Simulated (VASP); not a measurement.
All values below come from revPBE GGA, VASP's PBE PAW potentials (set 64) (plane waves; VASP).

Input for VASP

### INCAR
```
! general
SYSTEM  = MnSb
PREC    = Accurate
ENCUT   = 520
LREAL   = .FALSE.   ! projection in real space or not
LASPH   = .TRUE.
ICHARG  = 11

! electronic loop
EDIFF   = 1E-7   ! SCF stop (eV)
NELM    = 100
ALGO    = Normal   ! blocked Davidson
LMAXMIX = 4   ! l cut-off of mixed one-centre charges

! smearing
ISMEAR  = 0   ! Gaussian
SIGMA   = 0.05   ! width (eV)

! functional
GGA     = RE

! spin
ISPIN   = 2
MAGMOM  = 3.4 3.4 -0.1 -0.1

! output
LWAVE   = .FALSE.
LCHARG  = .FALSE.
LORBIT  = 11
```

File KPOINTS:
```
k-points along high-symmetry lines
10
Line-mode
Reciprocal
  0.000000   0.000000   0.000000 ! GAMMA
 -0.000000   0.500000   0.000000 ! M

 -0.000000   0.500000   0.000000 ! M
 -0.333333   0.666667   0.000000 ! K

 -0.333333   0.666667   0.000000 ! K
  0.000000   0.000000   0.000000 ! GAMMA

  0.000000   0.000000   0.000000 ! GAMMA
  0.000000   0.000000   0.500000 ! A

  0.000000   0.000000   0.500000 ! A
 -0.000000   0.500000   0.500000 ! L

 -0.000000   0.500000   0.500000 ! L
 -0.333333   0.666667   0.500000 ! H

 -0.333333   0.666667   0.500000 ! H
  0.000000   0.000000   0.500000 ! A

 -0.000000   0.500000   0.500000 ! L
 -0.000000   0.500000   0.000000 ! M

 -0.333333   0.666667   0.500000 ! H
 -0.333333   0.666667   0.000000 ! K
```

POSCAR:
```
MnSb
1
    2.0717788693    -3.5884263469     0.0000000000
    2.0717788693     3.5884263469     0.0000000000
   -0.0000000000     0.0000000000     5.6550762069
Mn Sb
2 2
Direct
  0.0000000000   0.0000000000   0.5000000000
  0.0000000000   0.0000000000   0.0000000000
  0.3333330000   0.6666670000   0.2500000000
  0.6666670000   0.3333330000   0.7500000000
```

POTCAR, in this order: Mn_pv Sb (PBE.64 set). Program: vasp_std. Read from the step before: CHGCAR.

Output

OUTCAR:
```
 ion  position               nearest neighbor table
   1  0.000  0.000  0.500-   3 2.78   4 2.78   4 2.78   3 2.78   4 2.78   3 2.78   2 2.83   2 2.83
  LATTYP: Found a hexagonal cell.
 ALAT       =     4.1435578107
 C/A-ratio  =     1.3647875727
 Subroutine PRICEL returns:
 Original cell was already a primitive cell.
 Subroutine GETGRP returns: Found 24 space group operations
The static configuration has the point symmetry D_3d.
 The point group associated with its full space group is D_6h.
The dynamic configuration has the point symmetry D_3d.
The overall configuration has the point symmetry D_3d.
 Subroutine INISYM returns: Found 24 space group operations
   k-points           NKPTS =     90   k-points in BZ     NKDIM =     90   number of bands    NBANDS=     25
   number of dos      NEDOS =    301   number of ions     NIONS =      4
   total plane-waves  NPLWV =  43008
   dimension x,y,z NGX =    32 NGY =   32 NGZ =   42
   dimension x,y,z NGXF=    64 NGYF=   64 NGZF=   84
   ions per type =               2   2
   PREC   = accura    normal or accurate (medium, high low for compatibility)
   ISTART =      0    job   : 0-new  1-cont  2-samecut
   ICHARG =     11    charge: 1-file 2-atom 10-const
   ISPIN  =      2    spin polarized calculation?
   LNONCOLLINEAR =      F non collinear calculations
   LSORBIT =      F    spin-orbit coupling
   INIWAV =      1    electr: 0-lowe 1-rand  2-diag
   ENCUT  =  520.0 eV  38.22 Ry    6.18 a.u.   7.70  7.70 10.51*2*pi/ulx,y,z
   NELM   =    100;   NELMIN=  2; NELMDL= -5     # of ELM steps
   EDIFF  = 0.1E-06   stopping-criterion for ELM
   LREAL  =      F    real-space projection
   NLSPLINE    = F    spline interpolate recip. space projectors
   LMAXMIX     =    4 max onsite mixed and CHGCAR
   VOSKOWN=      0    Vosko Wilk Nusair interpolation
   EDIFFG = 0.1E-05   stopping-criterion for IOM
   NSW    =      0    number of steps for IOM
   NBLOCK =      1;   KBLOCK =      1    inner block; outer block
   IBRION =     -1    ionic relax: 0-MD 1-quasi-New 2-CG
   NFREE  =      0    steps in history (QN), initial steepest desc. (CG)
   ISIF   =      2    stress and relaxation
   ISYM   =      2    0-nonsym 1-usesym 2-fastsym
...
```

File OSZICAR:
```
       N       E                     dE             d eps       ncg     rms          rms(c)
DAV:   1     0.296479878815E+03    0.29648E+03   -0.19693E+04 10360   0.144E+03
DAV:   2    -0.100902115848E+02   -0.30657E+03   -0.29687E+03  9435   0.387E+02
DAV:   3    -0.243215204607E+02   -0.14231E+02   -0.13577E+02 10885   0.914E+01
DAV:   4    -0.246240198364E+02   -0.30250E+00   -0.30083E+00  9761   0.127E+01
DAV:   5    -0.246312151808E+02   -0.71953E-02   -0.71946E-02 10404   0.226E+00
DAV:   6    -0.246315475789E+02   -0.33240E-03   -0.33240E-03 10342   0.438E-01
DAV:   7    -0.246315603914E+02   -0.12812E-04   -0.12812E-04 11187   0.727E-02
DAV:   8    -0.246315606654E+02   -0.27406E-06   -0.27456E-06 10369   0.942E-03
DAV:   9    -0.246315606691E+02   -0.36353E-08   -0.24687E-08  6182   0.122E-03
   1 F= -.24631561E+02 E0= -.24629917E+02  d E =-.328648E-02  mag=     6.6817
```

**OUTCAR**
```



 magnetization (x)

# of ion       s       p       d       tot
------------------------------------------
    1        0.037   0.029   3.275   3.342
    2        0.037   0.029   3.275   3.342
    3        0.017  -0.135   0.006  -0.112
    4        0.017  -0.135   0.006  -0.112
--------------------------------------------------
tot          0.110  -0.212   6.563   6.460
```
(Selected blocks of OUTCAR.)

OUTCAR:
```
 val. band max:        8.2897351433   @ k =   0.0000   0.0000   0.3333

 cond. band min:       8.2980258473   @ k =  -0.0370   0.0741   0.0000



 spin component 1

 k-point     1 :       0.0000    0.0000    0.0000
  band No.  band energies     occupation
      1     -41.9769      1.00000
      2     -41.9769      1.00000
      3     -41.9673      1.00000
      4     -41.9673      1.00000
      5     -41.7278      1.00000
      6     -41.6274      1.00000
      7      -3.6442      1.00000
      8      -0.4314      1.00000
      9       2.3660      1.00000
     10       4.0454      1.00000
     11       4.0454      1.00000
     12       4.7221      1.00000
     13       5.0260      1.00000
     14       5.0260      1.00000
     15       5.3772      1.00000
     16       5.3772      1.00000
     17       6.1861      1.00000
     18       6.1861      1.00000
     19       7.6507      1.00000
     20       8.4673      0.00000
     21       8.4673      0.00000
     22      10.2940      0.00000
     23      10.2940      0.00000
     24      10.8453      0.00000
     25      10.9670      0.00000

 k-point     2 :       0.0000    0.0556    0.0000
  band No.  band energies     occupation
      1     -41.9770      1.00000
      2     -41.9769      1.00000
      3     -41.9673      1.00000
      4     -41.9673      1.00000
      5     -41.7278      1.00000
      6     -41.6274      1.00000
      7      -3.6110      1.00000
      8      -0.4337      1.00000
      9       2.4048      1.00000
     10       4.0515      1.00000
     11       4.0557      1.00000
     12       4.7143      1.00000
     13       5.0080      1.00000
     14       5.0151      1.00000
     15       5.3581      1.00000
     16       5.3849      1.00000
     17       6.1801      1.00000
     18       6.1860      1.00000
     19       7.6405      1.00000
     20       8.1650      0.99987
     21       8.3476      0.06583
     22       9.9862      0.00000
...
```

The density is held fixed in this step, so its total energy and stress have no physical meaning. Unless said otherwise, spin-orbit coupling is left out, though it shifts the bands of the heavy elements here.

The compound is MnSb in the NiAs type structure. It was relaxed first.
